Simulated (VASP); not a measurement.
A cell of GdS (space group Fm-3m) near equilibrium:

```xyz
2
Lattice="0.0000 2.7858 2.7858 2.7858 0.0000 2.7858 2.7858 2.7858 0.0000" Properties=species:S:1:pos:R:3 pbc="T T T"
Gd     0.0000     0.0000     0.0000
S      2.7858     2.7858     2.7858
```

Calculation: r2SCAN meta-GGA, VASP's PBE PAW potentials (set 64) (plane waves; VASP).

The 4f electrons are frozen in the core of the lanthanide potential, so 4f levels, which can set the real gap, and their magnetism are missing.

```
run               ΔE (meV/atom)    σxx    σyy    σzz  largest shear component, with its sign (GPa)  largest force (eV/Å)
----------------  -------------  -----  -----  -----  --------------------------------------------  --------------------
as it is                    0.0  -0.01  -0.01  -0.01                                          0.00                 0.000
after one change           41.1  -0.12   3.09  -0.12                                          0.00                 1.135
```
Stress is in GPa, positive when the cell is compressed.

Question: Which change was made?
(A) biaxial strain of -4.0 % in the xy plane
(B) isotropic strain of -2.0 %
(C) atom 1 (Gd) moved by 0.150 Å along y
(D) atom 1 (Gd) moved by 0.075 Å along x

Answer: C, atom 1 (Gd) moved by 0.150 Å along y

The structure comes from a computed database's GdS entry (Fm-3m); how it stands against other phases isn't given here. The electron count is odd and the run is not spin-polarised, which forces a metal.
